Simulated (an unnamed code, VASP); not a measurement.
# Ti3N2F2 (Ti3N2F2 MXene sheet): VASP beside the unnamed code, part 2 of 3

Aim: how closely do two programs agree when they are given the same cell, functional and k mesh? Of the first pair: The structure shown is the end of the unnamed-code relaxation below.

VASP 6.6.1 and the unnamed code.

So far: The starting structure; the unnamed code: relaxation, PBE.

**3. VASP: single point, PBE, relaxed cell, pair 1**

Level of this step: PBE, no spin polarisation; plane waves and PAW (F, Ti_sv, N) (VASP).

The same cell, functional, mesh and smearing now go to VASP, with its own data sets.

Lines of VASP's logs that name or quote its potential files are left out.

INCAR reads:

```
SYSTEM = Ti3N2F2
PREC = Accurate
ENCUT = 520
EDIFF = 1E-06
NELM = 120
ISMEAR = 0
SIGMA = 0.1
LREAL = .FALSE.
ALGO = Normal
GGA = PE
NBANDS = 37
LASPH = .TRUE.
LORBIT = 11
LWAVE = .FALSE.
LCHARG = .FALSE.
ISIF = 2
LDIPOL = .TRUE.
IDIPOL = 3
DIPOL = 0.5 0.5 0.257
LVHAR = .TRUE.
GGA_COMPAT = .FALSE.
NELMDL = -8
KPAR = 2
```

POSCAR reads:

```
Ti3N2F2
1.0
    3.0096681958      0.0000000000      0.0000000000
   -1.5048340979      2.6064491145      0.0000000000
    0.0000000000      0.0000000000     38.3002827643
F Ti N
2 3 2
Direct
    0.0000000000      0.0000000000      0.1625295914
    0.0000000000      0.0000000000      0.3518269245
    0.3333333333      0.6666666667      0.1955813052
    0.0000000000      0.0000000000      0.2571782580
    0.6666666667      0.3333333333      0.3187752107
    0.6666666667      0.3333333333      0.2245538603
    0.3333333333      0.6666666667      0.2898026556
```

KPOINTS reads:

```
Automatic mesh
0
Gamma
9 9 1
0 0 0
```

Potentials, in the order of the species: F, Ti_sv and N (PBE family, release 64).

Command:

```console
> mpirun -np 2 vasp_std
```

Numbers of over 12 decimals in the logs are rounded to 6 here.

Log:

```text
[banner, memory and clock lines left out]
running    2 mpi-ranks, on    1 nodes
 distrk:  each k-point on    1 cores,    2 groups
 distr:  one band on    1 cores,    1 groups

 POSCAR found type information on POSCAR F TiN
 POSCAR found :  3 types and       7 ions
 LDA part: xc-table for (Slater+PW92), standard interpolation
 POSCAR, INCAR and KPOINTS ok, starting setup
 FFT: planning ... GRIDC
 FFT: planning ... GRID_SOFT
 FFT: planning ... GRID
 WAVECAR not read
 entering main loop
       N       E                     dE             d eps       ncg     rms          rms(c)
DAV:   1     0.764587505755E+03    0.76459E+03   -0.31180E+04  1088   0.148E+03
DAV:   2     0.592221990798E+02   -0.70537E+03   -0.68584E+03  1049   0.455E+02
DAV:   3    -0.621915060417E+02   -0.12141E+03   -0.12005E+03  1264   0.180E+02
DAV:   4    -0.730453325185E+02   -0.10854E+02   -0.10831E+02  1435   0.522E+01
DAV:   5    -0.738104266967E+02   -0.76509E+00   -0.76426E+00  1320   0.107E+01
DAV:   6    -0.738363177436E+02   -0.25891E-01   -0.25889E-01  1411   0.231E+00
DAV:   7    -0.738371023199E+02   -0.78458E-03   -0.78446E-03  1312   0.339E-01
DAV:   8    -0.738371213085E+02   -0.18989E-04   -0.18985E-04  1419   0.614E-02    0.294E+01
DAV:   9    -0.613759333514E+02    0.12461E+02   -0.12964E+02  1352   0.823E+01    0.141E+01
DAV:  10    -0.634114479815E+02   -0.20355E+01   -0.54003E+01  1320   0.474E+01    0.177E+01
DAV:  11    -0.596788162203E+02    0.37326E+01   -0.39321E+01  1322   0.327E+01    0.651E+00
DAV:  12    -0.594107937832E+02    0.26802E+00   -0.22449E+00  1232   0.935E+00    0.158E+00
DAV:  13    -0.593955389852E+02    0.15255E-01   -0.41034E-01  1384   0.336E+00    0.102E+00
DAV:  14    -0.593936232672E+02    0.19157E-02   -0.45401E-02  1375   0.169E+00    0.559E-01
[...]
DAV:  23    -0.593909843608E+02   -0.85014E-04   -0.49475E-06   844   0.110E-02    0.281E-03
DAV:  24    -0.593910226781E+02   -0.38317E-04   -0.65858E-07   689   0.502E-03    0.147E-03
DAV:  25    -0.593910660743E+02   -0.43396E-04   -0.16702E-06   791   0.613E-03    0.203E-03
DAV:  26    -0.593910762675E+02   -0.10193E-04   -0.42378E-07   623   0.629E-03    0.700E-04
DAV:  27    -0.593910778813E+02   -0.16138E-05   -0.84917E-08   579   0.246E-03    0.489E-04
DAV:  28    -0.593910839077E+02   -0.60264E-05   -0.22654E-07   619   0.188E-03    0.300E-04
DAV:  29    -0.593910850677E+02   -0.11601E-05   -0.49988E-08   534   0.138E-03    0.124E-04
DAV:  30    -0.593910859415E+02   -0.87371E-06   -0.40588E-08   544   0.685E-04
   1 F= -.59391086E+02 E0= -.59383343E+02  d E =-.154854E-01
```

From OUTCAR (step 3):

```text
ion  position               nearest neighbor table
   1  0.000  0.000  0.163-   3 2.15   3 2.15   3 2.15
   2  0.000  0.000  0.352-   5 2.15   5 2.15   5 2.15
   3  0.333  0.667  0.196-   6 2.06   6 2.06   6 2.06   1 2.15   1 2.15   1 2.15
   4  0.000  0.000  0.257-   7 2.14   7 2.14   7 2.14   6 2.14   6 2.14   6 2.14
   5  0.667  0.333  0.319-   7 2.06   7 2.06   7 2.06   2 2.15   2 2.15   2 2.15
   6  0.667  0.333  0.225-   3 2.06   3 2.06   3 2.06   4 2.14   4 2.14   4 2.14
   7  0.333  0.667  0.290-   5 2.06   5 2.06   5 2.06   4 2.14   4 2.14   4 2.14

  LATTYP: Found a hexagonal cell.
 ALAT       =     3.0096681958
 C/A-ratio  =    12.7257492430

 Subroutine GETGRP returns: Found 12 space group operations
 (whereof  6 operations were pure point group operations)

The static configuration has the point symmetry C_3v.
 The point group associated with its full space group is D_3d.

 Found     12 irreducible k-points:

   k-points           NKPTS =     12   k-points in BZ     NKDIM =     12   number of bands    NBANDS=     37

   dimension x,y,z NGX =    24 NGY =   24 NGZ =  288
   dimension x,y,z NGXF=    48 NGYF=   48 NGZF=  576

   ENCUT  =  520.0 eV  38.22 Ry    6.18 a.u.   5.60  5.60 71.21*2*pi/ulx,y,z

   NELECT =      60.0000    total number of electrons

 k-points in reciprocal lattice and weights: Automatic mesh
   0.00000000  0.00000000  0.00000000       0.012
   0.11111111  0.00000000  0.00000000       0.074
   0.22222222 -0.00000000  0.00000000       0.074
   0.33333333 -0.00000000  0.00000000       0.074
   0.44444444 -0.00000000  0.00000000       0.074
   0.11111111  0.11111111  0.00000000       0.074
   0.22222222  0.11111111  0.00000000       0.148
   0.33333333  0.11111111  0.00000000       0.148
   0.44444444  0.11111111  0.00000000       0.074
   0.22222222  0.22222222  0.00000000       0.074
   0.33333333  0.22222222  0.00000000       0.148
   0.33333333  0.33333333  0.00000000       0.025

 dipolmoment           0.000000      0.000000     -0.000001 electrons x Angstroem

 average (electrostatic) potential at core
       1 -83.1181       2 -83.1182       3 -83.1997       4 -82.8934       5 -83.1997
       6 -71.0031       7 -71.0031

 E-fermi :  -1.0571

 k-point     1 :       0.0000    0.0000    0.0000
  band No.  band energies     occupation
    ...
     27      -4.9438      2.00000
     28      -4.9438      2.00000
     29      -1.7160      2.00000
     30      -1.7160      2.00000
     31      -1.6119      2.00000
     32      -0.8422      0.00237
     33      -0.8422      0.00237
     34      -0.4065      0.00000
     35      -0.2380      0.00000
     36      -0.2380      0.00000
    ...

 k-point     2 :       0.1111    0.0000    0.0000
  band No.  band energies     occupation
    ...
     27      -5.4119      2.00000
     28      -5.1037      2.00000
     29      -2.0502      2.00000
     30      -1.4954      2.00000
     31      -1.4464      2.00000
     32      -0.9374      0.09049
     33      -0.7138      0.00000
     34      -0.5368      0.00000
     35      -0.1267      0.00000
     36       0.1191      0.00000
    ...

 k-point     3 :       0.2222   -0.0000    0.0000
  band No.  band energies     occupation
    ...
     26      -6.2034      2.00000
     27      -5.6781      2.00000
     28      -5.3752      2.00000
     29      -2.7530      2.00000
     30      -1.2153      1.97472
     31      -0.9360      0.08668
     32      -0.9295      0.07097
     33      -0.4556      0.00000
     34      -0.3650      0.00000
     35       0.1265      0.00000
    ...

  Total        0.1914191      0.1914191      0.1225749      0.0000000      0.0000000      0.0000000
  in kB        1.0207653      1.0207653      0.6536457      0.0000000      0.0000000      0.0000000
  external PRESSURE =       0.8983921 kB  Pullay stress =       0.0000000 kB

  energy-cutoff  :      520.00
  volume of cell :      300.45
      direct lattice vectors                 reciprocal lattice vectors
     3.009668196  0.000000000  0.000000000     0.332262540  0.191831867  0.000000000
    -1.504834098  2.606449115  0.000000000     0.000000000  0.383663734  0.000000000
     0.000000000  0.000000000 38.300282764     0.000000000  0.000000000  0.026109468

 POSITION                                       TOTAL-FORCE (eV/Angst)
 -----------------------------------------------------------------------------------
      0.00000      0.00000      6.22493        -0.000000     -0.000000     -0.030106
      0.00000      0.00000     13.47507         0.000000      0.000000      0.030106
     -0.00000      1.73763      7.49082         0.000000      0.000000     -0.010255
      0.00000      0.00000      9.85000        -0.000000      0.000000     -0.000000
      1.50483      0.86882     12.20918        -0.000000      0.000000      0.010255
      1.50483      0.86882      8.60048         0.000000     -0.000000      0.007990
     -0.00000      1.73763     11.09952        -0.000000      0.000000     -0.007990
 -----------------------------------------------------------------------------------
    total drift:                                0.000000      0.000000     -0.000174

  FREE ENERGIE OF THE ION-ELECTRON SYSTEM (eV)
  ---------------------------------------------------
  free  energy   TOTEN  =       -59.3910859415 eV

  energy  without entropy=      -59.3756005876  energy(sigma->0) =      -59.38334326

 vacuum level on the upper side and lower side of the slab         3.295         3.295

 total charge
# of ion       s       p       d       tot
------------------------------------------
    1        1.738   4.351   0.000   6.089
    2        1.738   4.351   0.000   6.089
    3        2.168   6.176   1.988  10.332
    4        2.173   6.210   2.000  10.384
    5        2.168   6.176   1.988  10.332
    6        1.246   2.519   0.000   3.765
    7        1.246   2.519   0.000   3.765
--------------------------------------------------
tot         12.477  32.302   5.977  50.757

[... 3 further parts left out ...]
```

This run has no spin polarisation, so a moment on Ti, if there is one, isn't seen.

**4. Side by side**

Known differences besides the potentials themselves: the unnamed code cuts the interaction across the vacuum, VASP repeats the sheet with a dipole correction (LDIPOL); the cutoff is 420 eV in the unnamed code and 520 eV in VASP. Total energies have different zeros and are not compared.

The largest component of a force difference here is 30 meV/Å. Where the cell holds vacuum, a pressure given here is an average over it and none of the material.

**5. The unnamed code: relaxation, PBE**

The two programs are compared at the cell with which this relaxation starts, whose forces are those of its first step.

The structure compared here is the start of the unnamed-code relaxation; VASP solves that cell, so the two are compared at the walk's first step.

input.yaml reads:

```yaml
crystal:
  lattice:
    - [3.05, 0.0, 0.0]
    - [-1.525, 2.64138, 0.0]
    - [0.0, 0.0, 19.7]
  atoms:
    - { symbol: F, position: [0.0, 0.0, 0.32994924] }
    - { symbol: Ti, position: [0.33333333, 0.66666667, 0.38324873] }
    - { symbol: "N", position: [0.66666667, 0.33333333, 0.44162437] }
    - { symbol: Ti, position: [0.0, 0.0, 0.5] }
    - { symbol: "N", position: [0.33333333, 0.66666667, 0.55837563] }
    - { symbol: Ti, position: [0.66666667, 0.33333333, 0.61675127] }
    - { symbol: F, position: [0.0, 0.0, 0.67005076] }
  periodic: [true, true, false]
kpoints:
  mp_grid: { grid: [9, 9, 1] }
hamiltonian:
  xc: pbe
scf:
  occupations: { method: gaussian, width: 0.1 }
output:
  forces: true
  stress: true
  eigenvalues: true
relax:
  adjacent_minimum: "off"
  f_tol: 0.05
  max_steps: 80
  cell: { stress_2d_tol: 0.02 }
```

Command:

```console
> dft run input.yaml --threads 4 --pin off --max-ram 16384MiB --backend cpu --events-out ev --progress --plain --runs-dir out
```

Log:

```text
[...]
Crystal: 7 atoms, lattice volume = 299.691 Å³
Basis set: ecut = 420 eV, 5801 PW (Γ), exchange–correlation on 48×48×500 points (8 copies of the dense FFT grid, shifted against one another)
Bands: 37, of which v1, the nominal top of the filled ones, is band 30 counted from 1 (29 counted from 0)
Symmetry: 12 space group operations
[...]
- [3.009668, 0.0, 0]
    - [-1.504834, 2.606449, 0]
    - [0, 0, 37.199999888]
  atoms:
    - { symbol: F, position: [0, 0, 0.167337] }
    - { symbol: Ti, position: [0.333333, 0.666667, 0.201366] }
    - { symbol: N, position: [0.666667, 0.333333, 0.231196] }
    - { symbol: Ti, position: [0, 0, 0.264785] }
    - { symbol: N, position: [0.333333, 0.666667, 0.298374] }
    - { symbol: Ti, position: [0.666667, 0.333333, 0.328204] }
    - { symbol: F, position: [0, 0, 0.362233] }
[key lines of the parts left out:]
SCF converged after 5 iterations
Free energy (F): -9893.713784 eV
Fermi energy:    -4.299351 eV
P = ½ c Tr σ = 0.0019 N/m
```

It took 24 s on 4 threads of Arm Neoverse V2, shared host; peak memory 0.74 GiB.

**6. VASP: single point, PBE, start cell, pair 2**

The same cell, functional, mesh and smearing now go to VASP, with its own data sets.

Edit INCAR of step 3 so:

```diff
@@ -18,3 +18,3 @@
 IDIPOL = 3
-DIPOL = 0.5 0.5 0.257
+DIPOL = 0.5 0.5 0.265
 LVHAR = .TRUE.
```

POSCAR reads:

```
Ti3N2F2
1.0
    3.0500010000      0.0000000000      0.0000000000
   -1.5250010000      2.6413790000      0.0000000000
    0.0000000000      0.0000000000     37.2000000000
F Ti N
2 3 2
Direct
    0.0000000000      0.0000000000      0.1747311828
    0.0000000000      0.0000000000      0.3548387097
    0.3333333333      0.6666666667      0.2029569893
    0.0000000000      0.0000000000      0.2647849463
    0.6666666667      0.3333333333      0.3266129033
    0.6666666667      0.3333333333      0.2338709678
    0.3333333333      0.6666666667      0.2956989248
```

KPOINTS is that of step 3.

Command:

```console
> mpirun -np 2 vasp_std
```

Log:

```text
[... set-up lines as in an earlier step ...]
 entering main loop
       N       E                     dE             d eps       ncg     rms          rms(c)
DAV:   1     0.775008012003E+03    0.77501E+03   -0.31301E+04  1080   0.149E+03
DAV:   2     0.435504625605E+02   -0.73146E+03   -0.71906E+03  1146   0.454E+02
DAV:   3    -0.627260146678E+02   -0.10628E+03   -0.10518E+03  1232   0.177E+02
DAV:   4    -0.729055112883E+02   -0.10179E+02   -0.10139E+02  1480   0.511E+01
[...]
DAV:  28    -0.587925181277E+02   -0.26730E-05   -0.12678E-07   625   0.160E-03    0.361E-04
DAV:  29    -0.587925194635E+02   -0.13357E-05   -0.12299E-07   610   0.177E-03    0.402E-04
DAV:  30    -0.587925201226E+02   -0.65910E-06   -0.44261E-08   584   0.122E-03
   1 F= -.58792520E+02 E0= -.58783500E+02  d E =-.180393E-01
```

OUTCAR, selected parts (step 6):

```text
  Total        2.2650524      2.2650535      7.5284710     -0.0000004      0.0000000     -0.0000000
  in kB       12.1091926     12.1091986     40.2479460     -0.0000023      0.0000000     -0.0000000
  external PRESSURE =      21.4887790 kB  Pullay stress =       0.0000000 kB

 POSITION                                       TOTAL-FORCE (eV/Angst)
 -----------------------------------------------------------------------------------
      0.00000      0.00000      6.50000        -0.000000      0.000000     -2.368424
      0.00000      0.00000     13.20000         0.000000      0.000000      2.368424
     -0.00000      1.76092      7.55000        -0.000000     -0.000000      2.388228
      0.00000      0.00000      9.85000         0.000000      0.000000     -0.000000
      1.52500      0.88046     12.15000         0.000000      0.000000     -2.388228
      1.52500      0.88046      8.70000         0.000000     -0.000000     -1.204761
     -0.00000      1.76092     11.00000        -0.000000      0.000000      1.204761
 -----------------------------------------------------------------------------------
    total drift:                               -0.000000      0.000000      0.000222

  FREE ENERGIE OF THE ION-ELECTRON SYSTEM (eV)
  ---------------------------------------------------
  free  energy   TOTEN  =       -58.7925201226 eV

  energy  without entropy=      -58.7744807974  energy(sigma->0) =      -58.78350046

[... 1 part as in an earlier step ...]

[... 2 further parts left out ...]
[key lines of the parts left out:]
E-fermi :   0.1946
```

The run ends at a pressure of 2.15 GPa, with forces up to 2.4 eV/Å.

**7. Differences**

Forces (eV/Å; atoms numbered as in POSCAR):

| atom | unnamed code x, y, z | VASP x, y, z |
| --- | --- | --- |
| F1 | 0.000, 0.000, -2.326 | 0.000, 0.000, -2.368 |
| F2 | 0.000, 0.000, 2.326 | 0.000, 0.000, 2.368 |
| Ti3 | 0.000, 0.000, 2.377 | 0.000, 0.000, 2.388 |
| Ti4 | 0.000, 0.000, 0.000 | 0.000, 0.000, 0.000 |
| Ti5 | 0.000, 0.000, -2.377 | 0.000, 0.000, -2.388 |
| N6 | 0.000, 0.000, -1.204 | 0.000, 0.000, -1.205 |
| N7 | 0.000, 0.000, 1.204 | 0.000, 0.000, 1.205 |

The forces differ by 14 meV/Å r.m.s., which is 1.2 % of the r.m.s. force of 1.103 eV/Å (both taken over all components). Where the cell holds vacuum, a pressure given here is an average over it and none of the material.

(Part 2 of 3 ends here.)

[Lines on the potential files, build, host, timing and source positions are cut from VASP's logs without a mark.]

[Logs are printed without paths, hosts, clocks, repeated set-up lines and the standing remarks that a program may print on its own settings, such as how far it seeks lower states.]

[Hosts, paths, dates, database ids (printed as entryN), source tags and the programs' standing remarks are cut or masked in the printed files.]

[VASP runs that did not converge can be left out without a line of their own.]
